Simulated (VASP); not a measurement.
# WSeS in VASP: single point with PBEsol+D4

Aim: the single point of WSeS with PBEsol+D4.

Everything below comes from runs of VASP 6.6.1. Logs are shortened: lines on timing, memory, paths and dates and some standing lists are left out, and cuts for length are marked.

**1. The slab as given**

The cell holds a slab with vacuum, 3 atoms: a = 3.193 Å, b = 3.193 Å, c = 21.400 Å, α = 90.00°, β = 90.00°, γ = 120.00°.

The cell was built by a generator and needn't be a form met in nature.

**2. Single point, PBEsol+D4**

File INCAR:

```
SYSTEM = WSeS
PREC     = Accurate       ! precision mode
ENCUT    = 520            ! plane-wave cutoff, eV
EDIFF    = 1E-7           ! SCF threshold, eV
ISMEAR   = 0              ! smearing method
SIGMA    = 0.04           ! smearing width, eV
LREAL    = .FALSE.        ! projectors in reciprocal space
LASPH    = .TRUE.         ! aspherical terms in the spheres
NELM     = 100            ! most SCF steps
ALGO     = Fast           ! electronic algorithm
ISIF     = 2              ! what is computed and relaxed
LWAVE    = .FALSE.        ! write WAVECAR
LCHARG   = .FALSE.        ! write CHGCAR
LDIPOL   = .TRUE.       
IDIPOL   = 3            
DIPOL    = 0.5 0.5 0.424
GGA      = PS             ! functional
IVDW     = 13             ! dispersion correction
NBANDS   = 20             ! bands
```

File KPOINTS:

```
regular mesh
0
G
  12 12 1
  0 0 0
```

File POSCAR:

```
WSeS
1.0
    3.1925110286      0.0000000000      0.0000000000
   -1.5962555143      2.7647956526      0.0000000000
    0.0000000000      0.0000000000     21.4000000000
S W Se
1 1 1
Direct
    0.6666666667      0.3333333333      0.3495911162
    0.3333333333      0.6666666667      0.4213893482
    0.6666666667      0.3333333333      0.5013992629
```

Potentials or basis: VASP PAW PBE potentials, release 64 (S, W_sv, Se).

Started as:

```console
$ cat potpaw_PBE.64/S/POTCAR potpaw_PBE.64/W_sv/POTCAR potpaw_PBE.64/Se/POTCAR > POTCAR
$ mpirun -np 1 vasp_std > vasp.out
```

OUTCAR:

```text
SYSTEM = WSeS
   PREC = Accurate
   ENCUT = 520
   EDIFF = 1E-7
   ISMEAR = 0
   LREAL = .FALSE.
   LASPH = .TRUE.
   NELM = 100
   ISIF = 2
   GGA = PS
   IVDW = 13

 ion  position               nearest neighbor table
   1  0.667  0.333  0.350-   2 2.40   2 2.40   2 2.40
   2  0.333  0.667  0.421-   1 2.40   1 2.40   1 2.40   3 2.52   3 2.52   3 2.52
   3  0.667  0.333  0.501-   2 2.52   2 2.52   2 2.52

  LATTYP: Found a hexagonal cell.
 ALAT       =     3.1925110286
 C/A-ratio  =     6.7031874936

  Lattice vectors:

 A1 = (   3.1925110286,   0.0000000000,   0.0000000000)
 A2 = (  -1.5962555143,   2.7647956526,   0.0000000000)
 A3 = (   0.0000000000,   0.0000000000,  21.4000000000)

Analysis of symmetry for initial positions (statically):
=====================================================================
 Subroutine PRICEL returns:
 Original cell was already a primitive cell.

 Routine SETGRP: Setting up the symmetry group for a
 hexagonal supercell.

 Subroutine GETGRP returns: Found  6 space group operations
 (whereof  6 operations were pure point group operations)
 out of a pool of 24 trial point group operations.

The static configuration has the point symmetry C_3v.

Analysis of symmetry for dynamics (positions and initial velocities):
=====================================================================
 Subroutine PRICEL returns:
 Original cell was already a primitive cell.

 Routine SETGRP: Setting up the symmetry group for a
 hexagonal supercell.

 Subroutine GETGRP returns: Found  6 space group operations
 (whereof  6 operations were pure point group operations)
 out of a pool of 24 trial point group operations.

The dynamic configuration has the point symmetry C_3v.

 Subroutine INISYM returns: Found  6 space group operations
 (whereof  6 operations are pure point group operations),
 and found     1 'primitive' translations

----------------------------------------------------------------------------------------

                                     Primitive cell

  volume of cell :     188.8901

  direct lattice vectors                    reciprocal lattice vectors
     3.192511029  0.000000000  0.000000000     0.313233060  0.180845192  0.000000000
    -1.596255514  2.764795653  0.000000000     0.000000000  0.361690384  0.000000000
     0.000000000  0.000000000 21.400000000     0.000000000  0.000000000  0.046728972

  length of vectors
     3.192511029  3.192511029 21.400000000     0.361690384  0.361690384  0.046728972

  position of ions in fractional coordinates (direct lattice)
     0.666666667  0.333333333  0.349591116
     0.333333333  0.666666667  0.421389348
     0.666666667  0.333333333  0.501399263

  ion indices of the primitive-cell ions
   primitive index   ion index
                 1           1
                 2           2
                 3           3

----------------------------------------------------------------------------------------

 KPOINTS: regular mesh

Automatic generation of k-mesh.
 Grid dimensions read from file:
 generate k-points for:   12   12    1

 Generating k-lattice:

  Cartesian coordinates                     Fractional coordinates (reciprocal lattice)
     0.026102755  0.015070433  0.000000000     0.083333333  0.000000000  0.000000000
     0.000000000  0.030140865  0.000000000     0.000000000  0.083333333  0.000000000
     0.000000000  0.000000000  0.046728972     0.000000000  0.000000000  1.000000000

  Length of vectors
     0.030140865  0.030140865  0.046728972

  Shift w.r.t. Gamma in fractional coordinates (k-lattice)
     0.000000000  0.000000000  0.000000000

 Subroutine IBZKPT returns following result:
 ===========================================

 Found     19 irreducible k-points:

 Following reciprocal coordinates:
            Coordinates               Weight
  0.000000  0.000000  0.000000      1.000000
  0.083333  0.000000  0.000000      6.000000
  0.166667  0.000000  0.000000      6.000000
  0.250000  0.000000  0.000000      6.000000
  0.333333  0.000000  0.000000      6.000000
  0.416667  0.000000  0.000000      6.000000
[... 11 lines left out ...]
  0.333333  0.250000  0.000000     12.000000
  0.333333  0.333333  0.000000      2.000000
   k-points           NKPTS =     19   k-points in BZ     NKDIM =     19   number of bands    NBANDS=     20
   number of dos      NEDOS =    301   number of ions     NIONS =      3
   total plane-waves  NPLWV =  92160
   dimension x,y,z NGX =    24 NGY =   24 NGZ =  160
   dimension x,y,z NGXF=    48 NGYF=   48 NGZF=  320
   ions per type =               1   1   1
   NGX,Y,Z   is equivalent  to a cutoff of  12.50, 12.50, 12.43 a.u.
   NGXF,Y,Z  is equivalent  to a cutoff of  25.00, 25.00, 24.86 a.u.
 SYSTEM =  WSeS
   PREC   = accura    normal or accurate (medium, high low for compatibility)
   ISTART =      0    job   : 0-new  1-cont  2-samecut
   ICHARG =      2    charge: 1-file 2-atom 10-const
   ISPIN  =      1    spin polarized calculation?
   LNONCOLLINEAR =      F non collinear calculations
   LSORBIT =      F    spin-orbit coupling
   LASPH  =      T    aspherical Exc in radial PAW
   ENCUT  =  520.0 eV  38.22 Ry    6.18 a.u.   5.94  5.94 39.79*2*pi/ulx,y,z
   NELM   =    100;   NELMIN=  2; NELMDL= -5     # of ELM steps
   EDIFF  = 0.1E-06   stopping-criterion for ELM
   LREAL  =      F    real-space projection
   EDIFFG = 0.1E-05   stopping-criterion for IOM
   NSW    =      0    number of steps for IOM
   IBRION =     -1    ionic relax: 0-MD 1-quasi-New 2-CG
   NFREE  =      0    steps in history (QN), initial steepest desc. (CG)
   ISIF   =      2    stress and relaxation
   ISYM   =      2    0-nonsym 1-usesym 2-fastsym
   POTIM  = 0.5000    time-step for ionic-motion
   TEBEG  =    0.0;   TEEND  =   0.0 temperature during run
   PSTRESS=    0.0 pullay stress
   NELECT =      26.0000    total number of electrons
   NUPDOWN=      -1.0000    fix difference up-down
   EMIN   =  10.00;   EMAX   =-10.00  energy-range for DOS
   EFERMI =   0.00;   METHOD = LEGACY
   ISMEAR =     0;   SIGMA  =   0.04  broadening in eV -4-tet -1-fermi 0-gaus
   EFERMI_NEDOS =   21; number of points for ismear=-14 and -15
   IALGO  =     68    algorithm
   IMIX   =      4    mixing-type and parameters
     AMIX     =   0.40;   BMIX     =  1.00
     AMIX_MAG =   1.60;   BMIX_MAG =  1.00
  volume/ion in A,a.u.               =      62.96       424.90
  Fermi-wavevector in a.u.,A,eV,Ry     =   0.845271  1.597331  9.721143  0.714484
  Thomas-Fermi vector in A             =   1.960433
   LORBIT       =      0    0 simple, 1 ext, 2 COOP (PROOUT), +10 PAW based schemes
   GGA     = PS    functional components
   LHFCALC =     F    Hartree Fock is set to
   AEXX    =    0.0000 exact exchange contribution
   IVDW    =    13    specifies the selected vdW correction
   LEPSILON=     F    determine dielectric tensor
   LRPA    =     F    only Hartree local field effects (RPA)
 non-spin polarized calculation
 RMM-DIIS sequential band-by-band and
 Gauss-broadening in eV      SIGMA  =   0.04
  energy-cutoff  :      520.00
  volume of cell :      188.89
 maximum number of plane-waves:      5136
 NGX is ok and might be reduce to    24
   NGX = 11   NGY = 11   NGZ = 79

 number of electron      26.0000001 magnetization

 dipolmoment           0.000000      0.000000     -0.033402 electrons x Angstroem

 Free energy of the ion-electron system (eV)
  ---------------------------------------------------
  ext. energy  EPLUGINS =         0.00000000
  ---------------------------------------------------
  free energy    TOTEN  =       -24.21127476 eV

  energy without entropy =      -24.21127476  energy(sigma->0) =      -24.21127476

 E-fermi :  -1.6076     XC(G=0):  -3.7393

 val. band max:       -1.9177468110   @ k =   0.3333   0.3333   0.0000
 cond. band min:      -0.1125819870   @ k =   0.1667   0.1667   0.0000
 fundamental gap:      1.8051648240
 Fermi energy:        -1.6076172286

 k-point     1 :       0.0000    0.0000    0.0000
  band No.  band energies     occupation
      1     -75.7921      2.00000
      2     -40.0783      2.00000
      3     -39.8871      2.00000
      4     -39.8871      2.00000
      5     -16.8869      2.00000
      6     -15.3158      2.00000
[... 12 lines left out ...]
     19       3.4085      0.00000
     20       3.5816      0.00000

 k-point     2 :       0.0833    0.0000    0.0000
  band No.  band energies     occupation
      1     -75.7910      2.00000
      2     -40.0741      2.00000
      3     -39.9094      2.00000
      4     -39.8923      2.00000
      5     -16.7706      2.00000
      6     -15.2629      2.00000
[... 12 lines left out ...]
     19       3.6494      0.00000
     20       3.8153      0.00000

 k-point     3 :       0.1667    0.0000    0.0000
  band No.  band energies     occupation
      1     -75.7880      2.00000
      2     -40.0629      2.00000
      3     -39.9697      2.00000
      4     -39.9064      2.00000
      5     -16.4373      2.00000
      6     -15.1123      2.00000
[... 12 lines left out ...]
     19       4.0687      0.00000
     20       4.3241      0.00000

 k-point     4 :       0.2500    0.0000    0.0000
  band No.  band energies     occupation
      1     -75.7840      2.00000
      2     -40.0514      2.00000
      3     -40.0472      2.00000
      4     -39.9255      2.00000
      5     -15.9354      2.00000
      6     -14.8898      2.00000
[... 314 lines left out ...]
 k-point    18 :       0.3333    0.2500    0.0000
  band No.  band energies     occupation
      1     -75.7744      2.00000
      2     -40.1550      2.00000
      3     -40.0577      2.00000
      4     -40.0108      2.00000
      5     -14.4143      2.00000
      6     -14.2103      2.00000
[... 12 lines left out ...]
     19       5.6455      0.00000
     20       6.9748      0.00000

 k-point    19 :       0.3333    0.3333    0.0000
  band No.  band energies     occupation
      1     -75.7739      2.00000
      2     -40.1293      2.00000
      3     -40.0970      2.00000
      4     -40.0087      2.00000
      5     -14.3172      2.00000
      6     -14.1543      2.00000
[... 12 lines left out ...]
     19       5.0253      0.00000
     20       7.2580      0.00000

------------------------ aborting loop because EDIFF is reached ----------------------------------------

 vacuum level on the upper side and lower side of the slab       (xc-potential included)        -0.433         0.224

  DFT-D4 for vdW energy calculation

  Edisp (eV):   -0.55479

  FORCE on cell =-STRESS in cart. coord.  units (eV):
  Direction    XX          YY          ZZ          XY          YZ          ZX
  --------------------------------------------------------------------------------------
  -------------------------------------------------------------------------------------
  Total      -0.02851    -0.02851     0.03618    -0.00000     0.00000     0.00000
  in kB      -0.24180    -0.24180     0.30685    -0.00000     0.00000     0.00000
  external pressure =       -0.06 kB  Pullay stress =        0.00 kB

 VOLUME and BASIS-vectors are now :
 -----------------------------------------------------------------------------
  energy-cutoff  :      520.00
  volume of cell :      188.89
      direct lattice vectors                 reciprocal lattice vectors
     3.192511029  0.000000000  0.000000000     0.313233060  0.180845192  0.000000000
    -1.596255514  2.764795653  0.000000000     0.000000000  0.361690384  0.000000000
     0.000000000  0.000000000 21.400000000     0.000000000  0.000000000  0.046728972

 POSITION                                       TOTAL-FORCE (eV/Angst)
 -----------------------------------------------------------------------------------
      1.59626      0.92160      7.48125        -0.000000      0.000000     -0.017924
     -0.00000      1.84320      9.01773         0.000000      0.000000      0.004365
      1.59626      0.92160     10.72994         0.000000     -0.000000      0.013558
 -----------------------------------------------------------------------------------
    total drift:                                0.000000      0.000000     -0.000118

  FREE ENERGIE OF THE ION-ELECTRON SYSTEM (eV)
  ---------------------------------------------------
  free  energy   TOTEN  =       -24.7660614701 eV

  energy  without entropy=      -24.7660614701  energy(sigma->0) =      -24.76606147

 vacuum level on the upper side and lower side of the slab         3.138         3.800
```

It took 47 s on 1 thread of Intel Xeon 6975P-C (Granite Rapids), shared host; peak memory 0.33 GiB.

What came out:

- Free energy: -24.7661 eV
- Largest force: 0.018 eV/Å
- Band gap on the k mesh: 1.81 eV, indirect (least direct gap 1.89 eV)
- Dispersion energy per atom: -0.185 eV

Forces on the atoms (eV/Å):
```
S    0.000  0.000 -0.018
W    0.000  0.000  0.004
Se   0.000  0.000  0.014
```

Levels at points of the mesh, in eV from the valence-band top:
```
           k point  band 10  band 11  band 12  band 13  band 14  band 15  band 16  band 17
(0.00, 0.00, 0.00)    -2.36    -1.18    -1.18    -0.19     3.08     3.08     3.36     3.36
(0.50, 0.00, 0.00)    -3.22    -2.21    -0.95    -0.89     2.86     3.10     3.94     4.75
```

Caveat: the PAW data sets were made with another functional, which shifts forces and pressure a little; spin-orbit coupling is left out, which moves the levels of the heavy elements. Expect the measured gap to be larger: semilocal functionals such as PBEsol lack the derivative discontinuity.
